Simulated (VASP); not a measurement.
Given:

```xyz
3
Lattice="3.8005 0.0000 0.0000 -1.9002 3.2913 0.0000 0.0000 0.0000 7.0791" Properties=species:S:1:pos:R:3 pbc="T T T"
Si     0.0000     0.0000     0.0000
Te     0.0000     2.1942     5.4750
Te     1.9002     1.0971     1.6041
```

Computed with PBE GGA, VASP's PBE PAW potentials (set 64) (plane waves; VASP 6.6.1). Settings: 400 eV cut-off, 8×8×4 Γ-centred mesh, first-order Methfessel-Paxton smearing of 0.10 eV, potentials Si Te.

Problem. Which forces act on the atoms, in eV/Å?

Solution. 
```
atom     Fx     Fy      Fz
----  -----  -----  ------
Si1   0.000  0.000   0.000
Te2   0.000  0.000  -0.251
Te3   0.000  0.000   0.251
```

Problem. Give the stress tensor in GPa (positive for a compressed cell).

Solution. 
```
0.08  0.00  0.00
0.00  0.08  0.00
0.00  0.00  1.77
```
The pressure is its mean diagonal, 0.65 GPa.

The structure comes from a computed database's SiTe2 entry (P-3m1); how it stands against other phases isn't given here. The cell was not relaxed at this level.
